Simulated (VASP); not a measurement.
## Input and output of a VASP PBE single-point calculation on LuP (strained zincblende)

INCAR

```
PREC = Accurate
SIGMA = 0.02
LASPH = .TRUE.
NBANDS = 14
NSW = 0
EDIFF = 1E-7
LWAVE = .FALSE.
LREAL = .FALSE.
GGA = PE
NELM = 120
LELF = .TRUE.
ISMEAR = -1
ISIF = 2
IBRION = -1
ENCUT = 520
LCHARG = .TRUE.
```

KPOINTS

```
KPOINTS created by Atomic Simulation Environment
0
Gamma
8 8 8
0 0 0
```

KPOINTS_OPT

```
special points
6
Reciprocal
0.0000000000 0.0000000000 0.0000000000 1
-0.5000000000 -0.5000000000 0.0000000000 1
-0.3750000000 -0.3750000000 0.2500000000 1
-0.3750000000 0.0000000000 0.3750000000 1
0.0000000000 0.0000000000 0.5000000000 1
-0.5000000000 -0.2500000000 0.2500000000 1
```

POSCAR

```
Lu P
 1.0000000000000000
     0.0685865223250000    3.0687482029250002    3.0687482029255588
     3.0687482029250002    0.0685865223250000    3.0687482029255588
     3.1373347253000001    3.1373347253000001    0.0000000000511174
 Lu  P
   1   1
Cartesian
 -0.0000000000002209 -0.0000000000002209  0.0271136710327932
  1.5686673626377210  1.5686673626377210  1.5072604304427653
```

VASP ran with the recommended PBE PAW datasets (14 valence electrons in the cell).

Command

```
mpirun -np 1 vasp_std
```

OSZICAR

```
N       E                     dE             d eps       ncg     rms          rms(c)
DAV:   1     0.431969986808E+02    0.43197E+02   -0.63794E+03  3990   0.989E+02
DAV:   2    -0.105028098102E+02   -0.53700E+02   -0.50085E+02  4534   0.366E+02
DAV:   3    -0.128690345000E+02   -0.23662E+01   -0.23562E+01  4224   0.522E+01
DAV:   4    -0.128922731194E+02   -0.23239E-01   -0.23221E-01  3860   0.379E+00
DAV:   5    -0.128927954060E+02   -0.52229E-03   -0.52219E-03  3820   0.526E-01    0.207E+01
DAV:   6    -0.119778846632E+02    0.91491E+00   -0.16419E+00  4542   0.126E+01    0.136E+01
DAV:   7    -0.119569965857E+02    0.20888E-01   -0.47657E-01  4612   0.695E+00    0.450E+00
DAV:   8    -0.119516788721E+02    0.53177E-02   -0.62581E-02  4786   0.288E+00    0.229E-01
DAV:   9    -0.119514722399E+02    0.20663E-03   -0.37560E-03  4610   0.612E-01    0.126E-01
DAV:  10    -0.119517853020E+02   -0.31306E-03   -0.53287E-04  4422   0.143E-01    0.109E-01
DAV:  11    -0.119518161314E+02   -0.30829E-04   -0.16624E-04  4248   0.153E-01    0.253E-02
DAV:  12    -0.119518197507E+02   -0.36194E-05   -0.11639E-05  3338   0.233E-02    0.120E-02
DAV:  13    -0.119518206822E+02   -0.93145E-06   -0.13758E-06  4320   0.926E-03    0.147E-03
DAV:  14    -0.119518206333E+02    0.48852E-07   -0.97968E-08  3564   0.314E-03
   1 F= -.11951821E+02 E0= -.11951821E+02  d E =-.130521E-12
       N       E                     dE             ncg
DAV:   1     0.190922831566E+04   -0.27513E+04      252
DAV:   2     0.160879109199E+04   -0.30044E+03      282
DAV:   3     0.159637047093E+04   -0.12421E+02      240
DAV:   4     0.159625624906E+04   -0.11422E+00      224
DAV:   5     0.159624677011E+04   -0.94789E-02      276
DAV:   6     0.159624669070E+04   -0.79413E-04      232
DAV:   7     0.159624668662E+04   -0.40774E-05      284
DAV:   8     0.159624668660E+04   -0.22065E-07      180
```

From OUTCAR

```
k-points           NKPTS =     95   k-points in BZ     NKDIM =     95   number of bands    NBANDS=     14

   NELECT =      14.0000    total number of electrons

   dimension x,y,z NGX =    32 NGY =   32 NGZ =   36
   dimension x,y,z NGXF=    64 NGYF=   64 NGZF=   72

  energy-cutoff  :      520.00
  volume of cell :       57.77
      direct lattice vectors                 reciprocal lattice vectors
     0.068586522  3.068748203  3.068748203    -0.166657685  0.166657685  0.162932886
     3.068748203  0.068586522  3.068748203     0.166657685 -0.166657685  0.162932886
     3.137334725  3.137334725  0.000000000     0.159370945  0.159370945 -0.162932886

 k-points in reciprocal lattice and weights: KPOINTS created by Atomic Simulation Env
   0.00000000  0.00000000  0.00000000       0.002
   0.12500000  0.00000000 -0.00000000       0.008
   0.25000000  0.00000000 -0.00000000       0.008
   0.37500000  0.00000000  0.00000000       0.008
   0.50000000  0.00000000 -0.00000000       0.004
   0.12500000  0.12500000 -0.00000000       0.004
   0.25000000  0.12500000  0.00000000       0.008
   0.37500000  0.12500000  0.00000000       0.008
   ...

 E-fermi :   1.9372

 k-point     1 :       0.0000    0.0000    0.0000
  band No.  band energies     occupation
      1     -24.3034      2.00000
      2     -24.3014      2.00000
      3     -24.2989      2.00000
      4      -7.5733      2.00000
      5       0.5014      2.00000
      6       0.6108      2.00000
      7       0.7410      2.00000
      8       4.3541      0.00000
      9       5.2080      0.00000
     10       5.2290      0.00000
     11       8.7893      0.00000
     12       8.8998      0.00000
     13       9.0169      0.00000
     14      10.2916      0.00000

 k-point     2 :       0.1250    0.0000   -0.0000
  band No.  band energies     occupation
      1     -24.3124      2.00000
      2     -24.3034      2.00000
      3     -24.3002      2.00000
      4      -7.4562      2.00000
      5       0.3342      2.00000
      6       0.5617      2.00000
      7       0.7073      2.00000
      8       4.9692      0.00000
      9       5.0845      0.00000
     10       5.1149      0.00000
     11       8.4219      0.00000
     12       9.1813      0.00000
     13       9.2515      0.00000
     14       9.9803      0.00000

 k-point     3 :       0.2500    0.0000   -0.0000
  band No.  band energies     occupation
      1     -24.3347      2.00000
      2     -24.3072      2.00000
      3     -24.3032      2.00000
      4      -7.1609      2.00000
      5      -0.2402      2.00000
      6       0.6938      2.00000
      7       0.7975      2.00000
      8       4.9546      0.00000
      9       5.0743      0.00000
     10       5.9111      0.00000
     11       7.5299      0.00000
     12       8.7094      0.00000
     13       8.9934      0.00000
     14       9.0681      0.00000

 k-point     4 :       0.3750    0.0000    0.0000
  band No.  band energies     occupation
      1     -24.3570      2.00000
      2     -24.3109      2.00000
      3     -24.3063      2.00000
      4      -6.8460      2.00000
      5      -0.6126      2.00000
      6       0.7989      2.00000
      7       0.8608      2.00000
      8       5.1703      0.00000
      9       5.3577      0.00000
     10       5.5486      0.00000
     11       6.9114      0.00000
     12       7.6418      0.00000
     13       7.9785      0.00000
     14      10.1879      0.00000

 k-point     5 :       0.5000    0.0000   -0.0000
  band No.  band energies     occupation
      1     -24.3661      2.00000
      2     -24.3125      2.00000
      3     -24.3076      2.00000
      4      -6.7093      2.00000
      5      -0.7242      2.00000
      6       0.8325      2.00000
      7       0.8768      2.00000
      8       5.0293      0.00000
      9       5.4813      0.00000
     10       5.8505      0.00000
     11       6.7419      0.00000
     12       6.9991      0.00000
     13       7.2757      0.00000
     14      11.6138      0.00000

 k-point     6 :       0.1250    0.1250   -0.0000
  band No.  band energies     occupation
      1     -24.3103      2.00000
      2     -24.3063      2.00000
      3     -24.3022      2.00000
      4      -7.4212      2.00000
      5       0.1731      2.00000
      6       0.5801      2.00000
      7       0.8183      2.00000
      8       4.6960      0.00000
      9       5.2022      0.00000
     10       5.3850      0.00000
     11       8.7122      0.00000
     12       8.7861      0.00000
     13       9.2009      0.00000
     14       9.4992      0.00000

 k-point     7 :       0.2500    0.1250    0.0000
  band No.  band energies     occupation
      1     -24.3265      2.00000
      2     -24.3092      2.00000
      3     -24.3058      2.00000
      4      -7.1874      2.00000
      5      -0.2266      2.00000
      6       0.6944      2.00000
      7       0.8448      2.00000
      8       4.4245      0.00000
      9       5.4513      0.00000
     10       6.0924      0.00000
     11       7.6110      0.00000
     12       8.3302      0.00000
     13       9.0203      0.00000
     14       9.8053      0.00000

 k-point     8 :       0.3750    0.1250    0.0000
  band No.  band energies     occupation
      1     -24.3478      2.00000
      2     -24.3140      2.00000
      3     -24.3088      2.00000
      4      -6.8758      2.00000
      5      -0.5233      2.00000
      6       0.7771      2.00000
      7       0.8179      2.00000
      8       4.5779      0.00000
      9       5.5781      0.00000
     10       5.5886      0.00000
     11       7.4302      0.00000
     12       7.4860      0.00000
     13       8.8506      0.00000
     14       9.9363      0.00000

 k-point     9 :       0.5000    0.1250    0.0000
  band No.  band energies     occupation
      1     -24.3617      2.00000
      2     -24.3177      2.00000
      3     -24.3096      2.00000
      4      -6.6720      2.00000
      5      -0.6210      2.00000
      6       0.6736      2.00000
      7       0.8848      2.00000
      8       4.7077      0.00000
      9       5.3324      0.00000
     10       5.5469      0.00000
     11       7.0683      0.00000
     12       7.3511      0.00000
     13       7.9491      0.00000
     14      11.5056      0.00000

 k-point    10 :      -0.3750    0.1250    0.0000
  band No.  band energies     occupation
      1     -24.3609      2.00000
      2     -24.3177      2.00000
      3     -24.3076      2.00000
      4      -6.7121      2.00000
      5      -0.6038      2.00000
      6       0.6563      2.00000
      7       0.8831      2.00000
      8       4.9557      0.00000
      9       4.9870      0.00000
     10       5.7776      0.00000
     11       7.1361      0.00000
     12       7.6892      0.00000
     13       7.7870      0.00000
     14      10.7345      0.00000

 k-point    11 :      -0.2500    0.1250   -0.0000
  band No.  band energies     occupation
      1     -24.3461      2.00000
      2     -24.3136      2.00000
      3     -24.3040      2.00000
      4      -6.9690      2.00000
      5      -0.4257      2.00000
      6       0.7060      2.00000
      7       0.8007      2.00000
      8       4.5910      0.00000
      9       5.4586      0.00000
     10       6.0490      0.00000
     11       7.2843      0.00000
     12       8.0828      0.00000
     13       8.8433      0.00000
     14       9.4698      0.00000

 k-point    12 :      -0.1250    0.1250    0.0000
  band No.  band energies     occupation
      1     -24.3263      2.00000
      2     -24.3074      2.00000
      3     -24.3009      2.00000
      4      -7.2753      2.00000
      5      -0.0252      2.00000
      6       0.6602      2.00000
      7       0.7126      2.00000
      8       4.6922      0.00000
      9       5.2410      0.00000
     10       5.7992      0.00000
     11       8.1746      0.00000
     12       8.3580      0.00000
     13       9.6453      0.00000
     14       9.9101      0.00000

 k-point    13 :       0.2500    0.2500   -0.0000
  band No.  band energies     occupation
      1     -24.3314      2.00000
      2     -24.3133      2.00000
      3     -24.3101      2.00000
      4      -7.0346      2.00000
      5      -0.5128      2.00000
      6       0.7992      2.00000
      7       1.0379      2.00000
      8       3.8095      0.00000
      9       5.8116      0.00000
     10       6.7748      0.00000
     11       7.5524      0.00000
     12       7.8487      0.00000
     13       7.9526      0.00000
     14      10.0176      0.00000

 ...

  Total        0.2574102      0.2574102      0.2123251     -0.2640048     -0.0000000     -0.0000000
  in kB        7.1390357      7.1390357      5.8886413     -7.3219324     -0.0000000     -0.0000000
  external PRESSURE =       6.7222376 kB  Pullay stress =       0.0000000 kB

 POSITION                                       TOTAL-FORCE (eV/Angst)
 -----------------------------------------------------------------------------------
      3.13733      3.13733      0.02711        -0.000000     -0.000000      0.017121
      1.56867      1.56867      1.50726         0.000000      0.000000     -0.017121
 -----------------------------------------------------------------------------------
    total drift:                               -0.000001     -0.000001      0.000222

  FREE ENERGIE OF THE ION-ELECTRON SYSTEM (eV)
  ---------------------------------------------------
  free  energy   TOTEN  =       -11.9518206333 eV

  energy  without entropy=      -11.9518206333  energy(sigma->0) =      -11.95182063
```

* gap between bands v and c: 1.56 eV
* least direct gap: 1.56 eV
* pressure: 0.7 GPa
* largest force: 0.02 eV/Å

Band v is the last that the valence electrons fill when counted band by band, and c is the next.

The run took about 92 s on one core of a shared host (Intel Xeon Platinum 8488C) and held 0.25 GiB at most.
